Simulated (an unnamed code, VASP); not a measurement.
# Ge (generalised stacking fault on (111) of Ge (glide set)) in two plane-wave programs

Wanted: the spread between two codes on one cell, functional and k mesh. Of the first pair: The structure shown is the start of the unnamed-code relaxation below; VASP solves that cell, so the two are compared at the walk's first step.

Program: the unnamed code. Level of theory: plane waves, with VASP 6.6.1 beside it; PBE. Results are calculated unless marked as measured.

## Step 1: Set-up

The cell holds 16 atoms: 16 Ge. Its edges and angles: a = 4.073 Å, b = 4.073 Å, c = 26.688 Å, α = 93.9°, β = 93.9°, γ = 60.0°. It derives from Ge. 64 atoms of Ge, stacked on (1 1 1); one fault a cell: the periodic image above is shifted rigidly by 0.235 A along the in-plane vector of length 7.055 A (<112> type); atoms relaxed along the normal alone with the MACE-MP-0b2 potential. Lattice constants are starting values near those of PBE. Folded to one surface cell (a quarter of the atoms). The structure's axis is c.

## Step 2: unnamed code: relaxation, PBE

The unnamed code runs on its default PAW (the set named soft_2) files.

The two programs are compared at the cell with which this relaxation starts, whose forces are those of its first step.

Contents of input.yaml:

```yaml
crystal:
  lattice:
    - [4.07294, 0.0, 0.0]
    - [2.03647, 3.52726, 0.0]
    - [-1.83282, -1.05818, 26.6043]
  atoms:
    - { symbol: Ge, position: [0.42756, 0.42756, 0.31409] }
    - { symbol: Ge, position: [0.45556, 0.45556, 0.4074] }
    - { symbol: Ge, position: [0.79806, 0.79806, 0.438] }
    - { symbol: Ge, position: [0.82618, 0.82618, 0.53169] }
    - { symbol: Ge, position: [0.16888, 0.16888, 0.56294] }
    - { symbol: Ge, position: [0.197, 0.197, 0.65669] }
    - { symbol: Ge, position: [0.53972, 0.53972, 0.68794] }
    - { symbol: Ge, position: [0.56784, 0.56784, 0.78169] }
    - { symbol: Ge, position: [0.91054, 0.91054, 0.81294] }
    - { symbol: Ge, position: [0.93868, 0.93868, 0.90669] }
    - { symbol: Ge, position: [0.28138, 0.28138, 0.93794] }
    - { symbol: Ge, position: [0.3095, 0.3095, 0.03169] }
    - { symbol: Ge, position: [0.65222, 0.65222, 0.06294] }
    - { symbol: Ge, position: [0.68032, 0.68032, 0.15663] }
    - { symbol: Ge, position: [0.02282, 0.02282, 0.18723] }
    - { symbol: Ge, position: [0.05084, 0.05084, 0.28054] }
kpoints:
  mp_grid: { grid: [5, 5, 1] }
hamiltonian:
  xc: pbe
scf:
  occupations: { method: fermi_dirac, width: 0.025 }
output:
  forces: true
relax:
  f_tol: 0.05
  max_steps: 120
  constraints:
    - { sites: [0, 1, 2, 3, 4, 5, 6, 7, 8, 9, 10, 11, 12, 13, 14, 15], fix: xy }
```

On the command line:

```
> dft run input.yaml --threads 6 --pin off --max-ram 76800MiB --backend cuda --events-out ev --progress --plain --runs-dir out
```

Numbers of over 12 decimals in the logs are rounded to 6 here.

What it wrote:

```text
Warning: the atoms were moved onto the symmetric positions of the space group found under crystal.symmetry.tolerance 1.0e-5 (fractional; no operation is sought that the atoms, as they stand in a round, miss by more than twice it, and no atom is moved by as much as it), and the run uses the moved positions. Before a round's move an operation carried an atom to 8.82e-5 Å from where it should land, the largest such dist [...]
Warning: crystal.symmetry: narrowed to the stabiliser of the relax constraints — unitary ops 4 → 2; lowered at sites 0, 1, 2, 3, 4, 5, 6, 7, 8, 9, 10, 11, 12, 13, 14, 15 (the operations that carried what is held of a site onto what its image site leaves free; the constrained walk keeps no symmetry that its constraints do not admit)
Engine: dft, x86_64-unknown-linux-gnu
Pseudopotentials: kind: paw
Pseudopotential: Ge, paw, valence charge 14, recommended cutoff 420 eV (normal), Ge.paw
Functional definition: PBE
  parameter kappa = 0.804
  parameter beta = 0.066725
  exchange = pbe_x(kappa = kappa, mu = beta*pi^2/3)
  correlation = pbe_c(beta = beta)
concurrent solve slots: 5 of 6 are kept, ahead of what memory takes: no pass of the eigensolver takes more rounds on 5
device memory: the entry about to start is reckoned to put 8.5 GiB on a device that reports 74.2 GiB free
GPU FFT provider: cuFFT
GPU libraries: cuBLAS 13.8.2, cuFFT 12.4.0, cuSOLVER 12.3.4
Crystal: 16 atoms, lattice volume = 382.206 Å³
Basis set: ecut = 420 eV, 7459 PW (Γ), exchange–correlation on 60×60×360 points (8 copies of the dense FFT grid, shifted against one another)
Bands: 135, of which v1, the nominal top of the filled ones, is band 112 counted from 1 (111 counted from 0)
Symmetry: 2 space group operations
k-points: 13 of 25
Non-local potential: Ge, projectors of the file, l = 0: 2, l = 1: 2, l = 2: 3, l = 3: 1
PAW form: soft (Blöchl's): semilocal exchange-correlation on the pseudo side does not see the compensation charge
PAW one-centre angular grid: Ge, 590 points (default); XC on 64 Gauss nodes
Initial density: superposition of atomic densities (neutral atoms: chi_scale 0, normalization atom), corrected by the library's trained network
Initial wavefunctions: pseudopotential atomic-orbital guess
GPU buffer pool allocated for 162000 grid points (all kernels)
GPU transforms: local potential and band sums: pruned to the plane-wave sphere, on 27×27×180
Functional: x = pbe(κ = 0.804, μ = 0.219515), c = pbe(β = 0.066725)
SCF iter   1: F=—  HF=-68719.174581 eV  |F-HF|=—  |Δ(HF+E_count)|=         —  Δρ=1.51e-3  dr2=1.71e-2  ethr=1.77e-3  ⟨swp⟩=6.0  Hψ=5872  notcnv=0  defer=1
preconditioner: auto → LDOS  [metal: Δε(μ)=0.051 eV  Ē_g=22.320 eV  σ=0.025 eV  W_gap=0.46  n_scr=110 (ndim 8)  ℏωp=28.4 eV  f_vac=0.090  D(μ)=1.65/eV (n_scr^D=6)  β→1.0]
SCF iter   2: F=—  HF=-68719.175403 eV  |F-HF|=—  |Δ(HF+E_count)|=   8.22e-4  Δρ=1.20e-3  dr2=3.44e-3  ethr=7.65e-6  ⟨swp⟩=2.0  Hψ=3590  notcnv=0  defer=193
SCF iter   3: F=—  HF=-68719.171965 eV  |F-HF|=—  |Δ(HF+E_count)|=   3.44e-3  Δρ=2.31e-4  dr2=1.66e-4  ethr=1.53e-6  ⟨swp⟩=2.0  Hψ=3019  notcnv=0  defer=193
SCF iter   4: F=—  HF=-68719.171814 eV  |F-HF|=—  |Δ(HF+E_count)|=   1.51e-4  Δρ=5.14e-5  dr2=7.51e-6  ethr=7.39e-8  ⟨swp⟩=2.0  Hψ=3020  notcnv=0  defer=193
iter 5 did not close the SCF: its close was put off for the readings that it lacked (scf_convergence_deferred on its scf_iter line)
SCF iter   5: F=-68719.171825 eV  HF=-68719.171830 eV  |F-HF|=4.61e-6  |Δ(HF+E_count)|=   1.60e-5  Δρ=1.69e-5  dr2=4.63e-6  ethr=3.35e-9  ⟨swp⟩=2.2  Hψ=2975  notcnv=0  defer=193
SCF iter   6: F=-68719.171829 eV  HF=-68719.171829 eV  |F-HF|=2.10e-7  |Δ(HF+E_count)|=   7.52e-7  Δρ=6.25e-6  dr2=1.93e-7  ethr=2.07e-9  ⟨swp⟩=1.2  Hψ=4677  notcnv=0
SCF 1 converged in 6 iterations: F = -68719.171829 eV  dr2 = 1.93e-7
  greatest PAW one-centre occupation: 0.998 electrons in one spin orbital (limit 2), on the Ge atom at site 15 (counted from 0), in its partial waves of l = 2
relax step   1: F+E_penalty+E_count = -68719.17182913 eV  Δ(F+E_penalty+E_count) = +0.000e0 eV  max|allowed force component| = 6.702e-2 eV/Å  Δτ_max = 0.0000 Å  (6 SCF iters, dr2 threshold 6.25e-5 eV, accepted)
concurrent solve slots: 5 of 6 are kept, ahead of what memory takes: no pass of the eigensolver takes more rounds on 5
device memory: the entry about to start is reckoned to put 8.3 GiB (of the 8.5 GiB reckoned in all, the device holds 0.2 GiB already) on a device that reports 55.6 GiB free
GPU FFT provider: cuFFT
GPU libraries: cuBLAS 13.8.2, cuFFT 12.4.0, cuSOLVER 12.3.4
Initial density: handed on by an earlier stage of this run
Initial wavefunctions: those handed on with the density
GPU buffer pool allocated for 162000 grid points (all kernels)
GPU transforms: local potential and band sums: pruned to the plane-wave sphere, on 27×27×180
iter 1 solved again at ethr=1.85e-6 eV; its pass at ethr=3.10e-3 eV (dr2=4.14e-3 eV) is discarded
SCF iter   1: F=—  HF=-68719.173526 eV  |F-HF|=—  |Δ(HF+E_count)|=         —  Δρ=1.38e-3  dr2=4.20e-3  ethr=1.85e-6  ⟨swp⟩=2.0  Hψ=4752  notcnv=0  defer=193
preconditioner: auto → LDOS  [metal: Δε(μ)=0.027 eV  Ē_g=22.320 eV  σ=0.025 eV  W_gap=0.26  n_scr=110 (ndim 8)  ℏωp=28.4 eV  f_vac=0.083  D(μ)=1.89/eV (n_scr^D=8)  β→1.0]
SCF iter   2: F=—  HF=-68719.173831 eV  |F-HF|=—  |Δ(HF+E_count)|=   3.05e-4  Δρ=3.00e-4  dr2=1.58e-3  ethr=1.85e-6  ⟨swp⟩=3.0  Hψ=3013  notcnv=0  defer=193
SCF iter   3: F=—  HF=-68719.173880 eV  |F-HF|=—  |Δ(HF+E_count)|=   4.88e-5  Δρ=1.14e-4  dr2=2.22e-4  ethr=7.04e-7  ⟨swp⟩=2.2  Hψ=2134  notcnv=0  defer=193
SCF iter   4: F=—  HF=-68719.173242 eV  |F-HF|=—  |Δ(HF+E_count)|=   6.37e-4  Δρ=3.18e-5  dr2=1.36e-5  ethr=9.90e-8  ⟨swp⟩=2.2  Hψ=2309  notcnv=0  defer=193
SCF iter   5: F=—  HF=-68719.173760 eV  |F-HF|=—  |Δ(HF+E_count)|=   5.18e-4  Δρ=5.25e-6  dr2=2.16e-7  ethr=6.06e-9  ⟨swp⟩=2.2  Hψ=2974  notcnv=0  defer=193
SCF iter   6: F=-68719.173761 eV  HF=-68719.173761 eV  |F-HF|=1.78e-9  |Δ(HF+E_count)|=   1.27e-8  Δρ=1.51e-6  dr2=1.10e-8  ethr=4.46e-11  ⟨swp⟩=4.0  Hψ=5134  notcnv=0
SCF 2 converged in 6 iterations: F = -68719.173761 eV  dr2 = 1.10e-8
relax step   2: F+E_penalty+E_count = -68719.17376051 eV  Δ(F+E_penalty+E_count) = -1.931e-3 eV  max|allowed force component| = 3.543e-2 eV/Å  Δτ_max = 0.0281 Å  (6 SCF iters, accepted)
SCF converged after 6 iterations
Free energy (F): -68719.173761 eV
Harris-Foulkes:  -68719.173761 eV  (|F-HF|=1.78e-9)
Internal energy: -68719.170116 eV  (E = F + TS)
E sigma→0 (E₀):  -68719.171938 eV
Entropy (-TS):   -0.003645 eV (-0.228 meV/atom)
Fermi energy:    7.895773 eV
--- Per-component energies (eV) ---
  E_band       = -2520.450569
  E_kinetic    = 1775.234648
  E_local      = -40167.011133  (includes V_loc(G=0)·N_el)
  E_nonlocal   = 6691.885710
  E_hartree    = 17604.507617
  E_xc         = -1205.006905
  E_vxc        = -1028.095860  (∫ρ·V_xc dr)
  E_paw        = -32314.923736  (= ΣΔE_a)
  E_vpaw       = -5001.484404  (= ΣTr[D̂ρ^β])
  E_aug_tail   = 0.005368  (compensation charges beyond the density's cutoff)
  E_ewald      = -21103.861685
  E_smearing   = -0.003645  (= −TS)
  E_closure    = 0.000000  (closes the sum)
  Σ components = -68719.173761   (vs F -68719.173761, Δ=0.00e0)
--- Forces (eV/Å), atoms counted from 1 ---
  atom   1  Ge    -1.19824419    -0.69180660    -0.00554950
  atom   2  Ge    -0.04240972    -0.02448525     0.02987879
  atom   3  Ge     0.04266384     0.02463197    -0.03543341
  atom   4  Ge    -0.00714885    -0.00412739    -0.01563686
  atom   5  Ge     0.00523183     0.00302061     0.00819182
  atom   6  Ge     0.00224122     0.00129396     0.00158317
  atom   7  Ge    -0.00306451    -0.00176929     0.00233741
  atom   8  Ge     0.00395645     0.00228426     0.00119572
  atom   9  Ge    -0.00395645    -0.00228426    -0.00119572
  atom  10  Ge     0.00306451     0.00176929    -0.00233741
  atom  11  Ge    -0.00224122    -0.00129396    -0.00158317
  atom  12  Ge    -0.00523183    -0.00302061    -0.00819182
  atom  13  Ge     0.00714885     0.00412739     0.01563686
  atom  14  Ge    -0.04266384    -0.02463197     0.03543341
  atom  15  Ge     0.04240972     0.02448525    -0.02987879
  atom  16  Ge     1.19824419     0.69180660     0.00554950
  max |Σ_I F_I| component: 1.73e-18 eV/Å
--- Relaxed structure (2 steps of the walk, 2 accepted, 0 SCFs on fresh bases) ---
  F+E_penalty+E_count = -68719.17376051 eV   max|allowed force component| = 3.543e-2 eV/Å
  atoms:
    - { symbol: Ge, position: [0.427577, 0.427577, 0.314167] }
    - { symbol: Ge, position: [0.455670, 0.455670, 0.407754] }
    - { symbol: Ge, position: [0.798347, 0.798347, 0.438943] }
    - { symbol: Ge, position: [0.826491, 0.826491, 0.532747] }
    - { symbol: Ge, position: [0.169056, 0.169056, 0.563515] }
    - { symbol: Ge, position: [0.197184, 0.197184, 0.657292] }
    - { symbol: Ge, position: [0.539763, 0.539763, 0.688106] }
    - { symbol: Ge, position: [0.567907, 0.567907, 0.781900] }
    - { symbol: Ge, position: [0.910481, 0.910481, 0.812730] }
    - { symbol: Ge, position: [0.938624, 0.938624, 0.906524] }
    - { symbol: Ge, position: [0.281203, 0.281203, 0.937338] }
    - { symbol: Ge, position: [0.309331, 0.309331, 0.031115] }
    - { symbol: Ge, position: [0.651897, 0.651897, 0.061883] }
    - { symbol: Ge, position: [0.680041, 0.680041, 0.155687] }
    - { symbol: Ge, position: [0.022717, 0.022717, 0.186876] }
    - { symbol: Ge, position: [0.050811, 0.050811, 0.280463] }
```

The job ended after 4.5 s (1 × NVIDIA H100 80GB HBM3 with 6 threads of AMD EPYC 7R13 (Zen 3), shared host; peak memory 1.1 GiB).

[end of part 1 of 3]

[Lines on the potential files, build, host, timing and source positions are cut from VASP's logs without a mark.]

[Logs are printed without paths, hosts, clocks, repeated set-up lines and the standing remarks that a program may print on its own settings, such as how far it seeks lower states.]

[Hosts, paths, dates, database ids (printed as entryN), source tags and the programs' standing remarks are cut or masked in the printed files.]

[VASP runs that did not converge can be left out without a line of their own.]
